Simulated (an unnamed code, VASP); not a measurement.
## AgB: VASP beside the unnamed code

```xyz
2
Lattice="2.9089 0.0000 0.0000 0.0000 2.9089 0.0000 0.0000 0.0000 2.9089" Properties=species:S:1:pos:R:3 pbc="T T T"
Ag    0.0000    0.0000    0.0000
B     1.4545    1.4545    1.4545
```

The cell was built by a generator and needn't be a form met in nature.

Alike in both runs: functional PBE; k mesh 6 × 6 × 6; no spin polarisation.

The unnamed code relaxed the structure, and its values are those at the end. VASP's run is a single point on that final structure, the one shown.

|  | VASP | unnamed code |
| --- | --- | --- |
| version | VASP 6.6.1 | unnamed code |
| potentials or method | VASP PAW PBE potentials, release 64 (Ag, B) | PAW plane waves |
| plane-wave cutoff (eV) | 520 | 420 |
| occupations | fermi-dirac, width 0.1 eV | fermi-dirac |
| valence electrons in the cell | 14 | 22 |

```csv
,VASP,unnamed code,unnamed code less VASP
gap on the k mesh at the Fermi level (eV),none,none,-
pressure (GPa),-0.1,0.0,+0.06
```

A gap of «none» marks a metal or a gap that the smearing closes. The two sets of potentials don't hold the same shells in valence.
